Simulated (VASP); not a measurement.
OSZICAR of a VASP run on BaF2 (fluorite):

OSZICAR:
```
       N       E                     dE             d eps       ncg     rms          rms(c)
DAV:   1     0.189571630239E+03    0.18957E+03   -0.13106E+04   640   0.140E+03
DAV:   2     0.129700668313E+02   -0.17660E+03   -0.17425E+03   800   0.313E+02
DAV:   3     0.548591193193E+01   -0.74842E+01   -0.74755E+01   808   0.787E+01
DAV:   4     0.537592002108E+01   -0.10999E+00   -0.10998E+00   864   0.808E+00
DAV:   5     0.537383013759E+01   -0.20899E-02   -0.20899E-02   832   0.704E-01    0.874E+00
DAV:   6     0.327554201825E+01   -0.20983E+01   -0.80579E+01   640   0.125E+02    0.655E+00
DAV:   7     0.223561585957E+01   -0.10399E+01   -0.10859E+00   728   0.109E+01    0.429E+00
DAV:   8     0.143772853714E+01   -0.79789E+00   -0.95370E+00   640   0.203E+01    0.517E+00
DAV:   9     0.208406061510E+01    0.64633E+00   -0.17697E+00   640   0.107E+01    0.194E+00
DAV:  10     0.217539389889E+01    0.91333E-01   -0.11853E+00   640   0.750E+00    0.154E+00
DAV:  11     0.213304195887E+01   -0.42352E-01   -0.55604E-01   664   0.667E+00    0.271E-01
DAV:  12     0.205785752841E+01   -0.75184E-01   -0.28359E-02   832   0.190E+00    0.139E-01
DAV:  13     0.205175535243E+01   -0.61022E-02   -0.16186E-02   656   0.106E+00    0.249E-01
DAV:  14     0.205231342807E+01    0.55808E-03   -0.57689E-03   800   0.671E-01    0.258E-02
DAV:  15     0.205175077238E+01   -0.56266E-03   -0.38136E-04   728   0.199E-01    0.122E-02
DAV:  16     0.205174518579E+01   -0.55866E-05   -0.28695E-05   656   0.527E-02    0.759E-03
DAV:  17     0.205173002715E+01   -0.15159E-04   -0.85820E-06   744   0.301E-02    0.230E-03
DAV:  18     0.205172591834E+01   -0.41088E-05   -0.37062E-06   728   0.234E-02    0.253E-03
DAV:  19     0.205172325854E+01   -0.26598E-05   -0.23530E-06   640   0.152E-02    0.138E-03
DAV:  20     0.205172290747E+01   -0.35108E-06   -0.43893E-07   712   0.576E-03    0.452E-04
DAV:  21     0.205172292905E+01    0.21585E-07   -0.16907E-08   560   0.118E-03
   1 F= 0.20517229E+01 E0= 0.20517229E+01  d E =0.000000E+00
       N       E                     dE             ncg
       N       E                     dE             ncg
       N       E                     dE             ncg
```

Problem. Which electronic solver shows in the log?

Solution. It is blocked Davidson (ALGO = Normal, or the opening steps of other solvers). The INCAR had ALGO = Normal.

Problem. Can the final energy be trusted as converged?

Solution. Self-consistency was reached. It stopped with EDIFF = 1E-7, NELM = 100 (revTPSS meta-GGA, plane waves, VASP's PBE PAW potentials (set 64)).

The compound is BaF2 in the fluorite structure. It was relaxed first.
